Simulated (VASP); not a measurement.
# CaSnCl6 in VASP: further runs

The runs below take CaSnCl6 through single point, with PBEsol, r2SCAN+rVV10.

Everything below comes from runs of VASP 6.6.1. Logs are shortened: lines on timing, memory, paths and dates and some standing lists are left out, and cuts for length are marked.

**1. The cell of the first run**

Symmetry: R-3, No. 148, trigonal system. The conventional cell has a = 6.388 Å, b = 6.388 Å, c = 17.659 Å, α = 90.00°, β = 90.00°, γ = 120.00°. Ca (site symmetry -3) has 6 Cl at 2.74 Å within 3.6 Å. Sn (site symmetry -3) has 6 Cl at 2.45 Å within 3.2 Å. Cl (site symmetry 1) has 1 Sn at 2.45 Å and 1 Ca at 2.74 Å within 3.2 Å.

**2. Single point, PBEsol**

The input, INCAR:

```
SYSTEM = CaSnCl6
PREC = Accurate
ENCUT = 520
EDIFF = 1E-6
ISMEAR = -1
SIGMA = 0.03
LREAL = .False.
LASPH = .True.
NELM = 60
ALGO = Normal
ISIF = 2
LWAVE = .False.
LCHARG = .True.
GGA = PS
LELF = .True.
LVHAR = .True.
NBANDS = 43
```

The input, KPOINTS:

```
regular mesh
0
Gamma
  4 4 4
  0 0 0
```

The input, POSCAR:

```
CaSnCl6
1.0
    3.1937999978      1.8439412884      5.8864797853
   -3.1937999978      1.8439412884      5.8864797853
    0.0000000000     -3.6878825769      5.8864797853
Ca Sn Cl
1 1 6
Direct
    0.5000000000      0.5000000000      0.5000000000
    0.0000000000      0.0000000000      0.0000000000
    0.5974877141      0.9374967915      0.2266019284
    0.9374967915      0.2266019284      0.5974877141
    0.7733980716      0.4025122859      0.0625032085
    0.0625032085      0.7733980716      0.4025122859
    0.4025122859      0.0625032085      0.7733980716
    0.2266019284      0.5974877141      0.9374967915
```

Potentials or basis: VASP PAW PBE potentials, release 64 (Ca_sv, Sn_d, Cl).

Command:

```bash
$ cat potpaw_PBE.64/Ca_sv/POTCAR potpaw_PBE.64/Sn_d/POTCAR potpaw_PBE.64/Cl/POTCAR > POTCAR
$ mpirun -np 1 vasp_std > vasp.out
```

OUTCAR:

```text
SYSTEM = CaSnCl6
   PREC = Accurate
   ENCUT = 520
   EDIFF = 1E-6
   ISMEAR = -1
   LREAL = .False.
   LASPH = .True.
   NELM = 60
   ISIF = 2
   GGA = PS

 ion  position               nearest neighbor table
   1  0.500  0.500  0.500-   3 2.74   7 2.74   5 2.74   8 2.74   4 2.74   6 2.74
   2  0.000  0.000  0.000-   3 2.45   7 2.45   6 2.45   4 2.45   5 2.45   8 2.45
   3  0.597  0.937  0.227-   2 2.45   1 2.74
   4  0.937  0.227  0.597-   2 2.45   1 2.74
   5  0.773  0.403  0.063-   2 2.45   1 2.74
   6  0.063  0.773  0.403-   2 2.45   1 2.74
   7  0.403  0.063  0.773-   2 2.45   1 2.74
   8  0.227  0.597  0.937-   2 2.45   1 2.74

  LATTYP: Found a trigonal (rhomboedric) cell.
 ALAT       =     6.9463027694
 COS(alpha) =     0.5771970488

  Lattice vectors:

 A1 = (   3.1937999978,   1.8439412884,   5.8864797853)
 A2 = (  -3.1937999978,   1.8439412884,   5.8864797853)
 A3 = (   0.0000000000,  -3.6878825769,   5.8864797853)

Analysis of symmetry for initial positions (statically):
=====================================================================
 Subroutine PRICEL returns:
 Original cell was already a primitive cell.

 Routine SETGRP: Setting up the symmetry group for a
 trigonal (rhombohedral) supercell.

 Subroutine GETGRP returns: Found  6 space group operations
 (whereof  6 operations were pure point group operations)
 out of a pool of 12 trial point group operations.

The static configuration has the point symmetry S_6 .

Analysis of symmetry for dynamics (positions and initial velocities):
=====================================================================
 Subroutine PRICEL returns:
 Original cell was already a primitive cell.

 Routine SETGRP: Setting up the symmetry group for a
 trigonal (rhombohedral) supercell.

 Subroutine GETGRP returns: Found  6 space group operations
 (whereof  6 operations were pure point group operations)
 out of a pool of 12 trial point group operations.

The dynamic configuration has the point symmetry S_6 .

 Subroutine INISYM returns: Found  6 space group operations
 (whereof  6 operations are pure point group operations),
 and found     1 'primitive' translations

----------------------------------------------------------------------------------------

                                     Primitive cell

  volume of cell :     207.9992

  direct lattice vectors                    reciprocal lattice vectors
     3.193799998  1.843941288  5.886479785     0.156553322  0.090386103  0.056626939
    -3.193799998  1.843941288  5.886479785    -0.156553322  0.090386103  0.056626939
     0.000000000 -3.687882577  5.886479785     0.000000000 -0.180772205  0.056626939

  length of vectors
     6.946302769  6.946302769  6.946302769     0.189433895  0.189433895  0.189433895

  position of ions in fractional coordinates (direct lattice)
     0.500000000  0.500000000  0.500000000
     0.000000000  0.000000000  0.000000000
     0.597487714  0.937496792  0.226601928
     0.937496792  0.226601928  0.597487714
     0.773398072  0.402512286  0.062503208
     0.062503208  0.773398072  0.402512286
     0.402512286  0.062503208  0.773398072
     0.226601928  0.597487714  0.937496792

  ion indices of the primitive-cell ions
   primitive index   ion index
                 1           1
                 2           2
                 3           3
                 4           4
                 5           5
                 6           6
                 7           7
                 8           8

----------------------------------------------------------------------------------------

 KPOINTS: regular mesh

Automatic generation of k-mesh.
 Grid dimensions read from file:
 generate k-points for:    4    4    4

 Generating k-lattice:

  Cartesian coordinates                     Fractional coordinates (reciprocal lattice)
     0.039138331  0.022596526  0.014156735     0.250000000  0.000000000 -0.000000000
    -0.039138331  0.022596526  0.014156735     0.000000000  0.250000000 -0.000000000
     0.000000000 -0.045193051  0.014156735    -0.000000000 -0.000000000  0.250000000

  Length of vectors
     0.047358474  0.047358474  0.047358474

  Shift w.r.t. Gamma in fractional coordinates (k-lattice)
     0.000000000  0.000000000  0.000000000

 Subroutine IBZKPT returns following result:
 ===========================================

 Found     14 irreducible k-points:

 Following reciprocal coordinates:
            Coordinates               Weight
  0.000000  0.000000  0.000000      1.000000
  0.250000  0.000000  0.000000      6.000000
  0.500000  0.000000  0.000000      3.000000
  0.250000  0.250000  0.000000      6.000000
  0.500000  0.250000  0.000000      6.000000
  0.500000  0.000000 -0.250000      6.000000
 -0.250000  0.250000  0.000000      6.000000
  0.500000  0.500000  0.000000      3.000000
  0.250000  0.250000  0.250000      2.000000
  0.500000  0.250000  0.250000      6.000000
 -0.250000  0.250000  0.250000      6.000000
  0.500000  0.500000  0.250000      6.000000
 -0.250000  0.500000  0.250000      6.000000
  0.500000  0.500000  0.500000      1.000000
   k-points           NKPTS =     14   k-points in BZ     NKDIM =     14   number of bands    NBANDS=     43
   number of dos      NEDOS =    301   number of ions     NIONS =      8
   total plane-waves  NPLWV = 157464
   dimension x,y,z NGX =    54 NGY =   54 NGZ =   54
   dimension x,y,z NGXF=   108 NGYF=  108 NGZF=  108
   ions per type =               1   1   6
   NGX,Y,Z   is equivalent  to a cutoff of  12.92, 12.92, 12.92 a.u.
   NGXF,Y,Z  is equivalent  to a cutoff of  25.85, 25.85, 25.85 a.u.
 SYSTEM =  CaSnCl6
   PREC   = accura    normal or accurate (medium, high low for compatibility)
   ISTART =      0    job   : 0-new  1-cont  2-samecut
   ICHARG =      2    charge: 1-file 2-atom 10-const
   ISPIN  =      1    spin polarized calculation?
   LNONCOLLINEAR =      F non collinear calculations
   LSORBIT =      F    spin-orbit coupling
   LASPH  =      T    aspherical Exc in radial PAW
   ENCUT  =  520.0 eV  38.22 Ry    6.18 a.u.  12.92 12.92 12.92*2*pi/ulx,y,z
   NELM   =     60;   NELMIN=  2; NELMDL= -5     # of ELM steps
   EDIFF  = 0.1E-05   stopping-criterion for ELM
   LREAL  =      F    real-space projection
   EDIFFG = 0.1E-04   stopping-criterion for IOM
   NSW    =      0    number of steps for IOM
   IBRION =     -1    ionic relax: 0-MD 1-quasi-New 2-CG
   NFREE  =      0    steps in history (QN), initial steepest desc. (CG)
   ISIF   =      2    stress and relaxation
   ISYM   =      2    0-nonsym 1-usesym 2-fastsym
   POTIM  = 0.5000    time-step for ionic-motion
   TEBEG  =    0.0;   TEEND  =   0.0 temperature during run
   PSTRESS=    0.0 pullay stress
   NELECT =      66.0000    total number of electrons
   NUPDOWN=      -1.0000    fix difference up-down
   EMIN   =  10.00;   EMAX   =-10.00  energy-range for DOS
   EFERMI =   0.00;   METHOD = LEGACY
   ISMEAR =    -1;   SIGMA  =   0.03  broadening in eV -4-tet -1-fermi 0-gaus
   EFERMI_NEDOS =   21; number of points for ismear=-14 and -15
   IALGO  =     38    algorithm
   IMIX   =      4    mixing-type and parameters
     AMIX     =   0.40;   BMIX     =  1.00
     AMIX_MAG =   1.60;   BMIX_MAG =  1.00
  volume/ion in A,a.u.               =      26.00       175.46
  Fermi-wavevector in a.u.,A,eV,Ry     =   1.116612  2.110090 16.964044  1.246822
  Thomas-Fermi vector in A             =   2.253227
   LORBIT       =      0    0 simple, 1 ext, 2 COOP (PROOUT), +10 PAW based schemes
   GGA     = PS    functional components
   LHFCALC =     F    Hartree Fock is set to
   AEXX    =    0.0000 exact exchange contribution
   IVDW    =     0    specifies the selected vdW correction
   LEPSILON=     F    determine dielectric tensor
   LRPA    =     F    only Hartree local field effects (RPA)
 non-spin polarized calculation
  energy-cutoff  :      520.00
  volume of cell :      208.00
 maximum number of plane-waves:      5630
 NGX is ok and might be reduce to    54
   NGX = 25   NGY = 25   NGZ = 25

 number of electron      66.0000007 magnetization

 Free energy of the ion-electron system (eV)
  ---------------------------------------------------
  ext. energy  EPLUGINS =         0.00000000
  ---------------------------------------------------
  free energy    TOTEN  =       -29.89472780 eV

  energy without entropy =      -29.89472780  energy(sigma->0) =      -29.89472780

 E-fermi :   1.2308     XC(G=0):  -8.7164

 val. band max:        0.4692439190   @ k =   0.5000   0.0000   0.0000
 cond. band min:       3.2579248103   @ k =   0.5000   0.5000   0.0000
 fundamental gap:      2.7886808913
 Fermi energy:         1.2307696199

 k-point     1 :       0.0000    0.0000    0.0000
  band No.  band energies     occupation
      1     -38.0093      2.00000
      2     -20.0054      2.00000
      3     -20.0054      2.00000
      4     -19.8452      2.00000
      5     -19.8452      2.00000
      6     -19.8383      2.00000
[... 35 lines left out ...]
     42       7.7766      0.00000
     43       7.8191      0.00000

 k-point     2 :       0.2500    0.0000    0.0000
  band No.  band energies     occupation
      1     -38.0093      2.00000
      2     -20.0058      2.00000
      3     -20.0056      2.00000
      4     -19.8452      2.00000
      5     -19.8452      2.00000
      6     -19.8383      2.00000
[... 35 lines left out ...]
     42       8.1594      0.00000
     43       8.6973      0.00000

 k-point     3 :       0.5000    0.0000    0.0000
  band No.  band energies     occupation
      1     -38.0093      2.00000
      2     -20.0061      2.00000
      3     -20.0059      2.00000
      4     -19.8453      2.00000
      5     -19.8452      2.00000
      6     -19.8382      2.00000
[... 35 lines left out ...]
     42       8.8013      0.00000
     43       9.0367      0.00000

 k-point     4 :       0.2500    0.2500    0.0000
  band No.  band energies     occupation
      1     -38.0093      2.00000
      2     -20.0058      2.00000
      3     -20.0054      2.00000
      4     -19.8452      2.00000
      5     -19.8452      2.00000
      6     -19.8383      2.00000
[... 403 lines left out ...]
     42       8.6693      0.00000
     43       8.9143      0.00000

 k-point    13 :      -0.2500    0.5000    0.2500
  band No.  band energies     occupation
      1     -38.0093      2.00000
      2     -20.0057      2.00000
      3     -20.0053      2.00000
      4     -19.8452      2.00000
      5     -19.8452      2.00000
      6     -19.8382      2.00000
[... 35 lines left out ...]
     42       8.2088      0.00000
     43       9.4711      0.00000

 k-point    14 :       0.5000    0.5000    0.5000
  band No.  band energies     occupation
      1     -38.0093      2.00000
      2     -20.0058      2.00000
      3     -20.0058      2.00000
      4     -19.8452      2.00000
      5     -19.8452      2.00000
      6     -19.8383      2.00000
[... 35 lines left out ...]
     42       9.0989      0.00000
     43       9.0991      0.00000

------------------------ aborting loop because EDIFF is reached ----------------------------------------

  FORCE on cell =-STRESS in cart. coord.  units (eV):
  Direction    XX          YY          ZZ          XY          YZ          ZX
  --------------------------------------------------------------------------------------
  -------------------------------------------------------------------------------------
  Total       -0.0658064     -0.0658064     -0.0606118     -0.0000001      0.0000000      0.0000000
  in kB       -0.5068941     -0.5068941     -0.4668809     -0.0000005      0.0000000      0.0000000
  external PRESSURE =      -0.4935564 kB  Pullay stress =       0.0000000 kB

 VOLUME and BASIS-vectors are now :
 -----------------------------------------------------------------------------
  energy-cutoff  :      520.00
  volume of cell :      208.00
      direct lattice vectors                 reciprocal lattice vectors
     3.193799998  1.843941288  5.886479785     0.156553322  0.090386103  0.056626939
    -3.193799998  1.843941288  5.886479785    -0.156553322  0.090386103  0.056626939
     0.000000000 -3.687882577  5.886479785     0.000000000 -0.180772205  0.056626939

 POSITION                                       TOTAL-FORCE (eV/Angst)
 -----------------------------------------------------------------------------------
      0.00000     -0.00000      8.82972         0.000000      0.000000      0.000000
      0.00000      0.00000      0.00000         0.000000     -0.000000      0.000000
     -1.08592      1.99474     10.36954        -0.004186      0.009390      0.010891
      2.27046     -0.05693     10.36954         0.010225     -0.001069      0.010891
      1.18454      1.93781      7.28990         0.006038      0.008320     -0.010891
     -2.27046      0.05693      7.28990        -0.010225      0.001069     -0.010891
      1.08592     -1.99474      7.28990         0.004186     -0.009390     -0.010891
     -1.18454     -1.93781     10.36954        -0.006038     -0.008320      0.010891
 -----------------------------------------------------------------------------------
    total drift:                                0.000000      0.000000     -0.000000

  FREE ENERGIE OF THE ION-ELECTRON SYSTEM (eV)
  ---------------------------------------------------
  free  energy   TOTEN  =       -29.8947277975 eV

  energy  without entropy=      -29.8947277975  energy(sigma->0) =      -29.89472780
```

Run time: 3.7 min. Hardware: 1 thread of Intel Xeon Platinum 8259CL at 2.50GHz (Skylake/Cascade Lake), shared host; peak memory 0.46 GiB.

Results:

```
Free energy            : -29.8947 eV
Pressure               : 0.0 GPa
Largest force          : 0.015 eV/Å
Band gap on the k mesh : 2.79 eV (least direct gap 2.81 eV)
```

Forces in eV/Å, atoms in the order of the input:
```
Ca   0.000  0.000  0.000
Sn   0.000  0.000  0.000
Cl  -0.004  0.009  0.011
Cl   0.010 -0.001  0.011
Cl   0.006  0.008 -0.011
Cl  -0.010  0.001 -0.011
Cl   0.004 -0.009 -0.011
Cl  -0.006 -0.008  0.011
```

Levels at points of the mesh, in eV from the valence-band top:
| k point | band 31 | band 32 | band 33 | band 34 | band 35 | band 36 |
| --- | --- | --- | --- | --- | --- | --- |
| (0.00, 0.00, 0.00) | -0.07 | -0.07 | 0.00 | 2.81 | 6.34 | 6.34 |
| (0.50, 0.00, 0.00) | -0.26 | -0.16 | 0.00 | 3.06 | 5.60 | 5.82 |
| (0.50, 0.50, 0.00) | -0.35 | -0.25 | -0.11 | 2.79 | 6.00 | 6.32 |
| (0.50, 0.50, 0.50) | -0.29 | -0.06 | -0.06 | 3.11 | 5.84 | 5.84 |

Caveat: the PAW data sets were made with another functional, which shifts forces and pressure a little; spin-orbit coupling is left out, which moves the levels of the heavy elements. A k mesh can miss the band edges.

(Continued in part 2 of 2.)
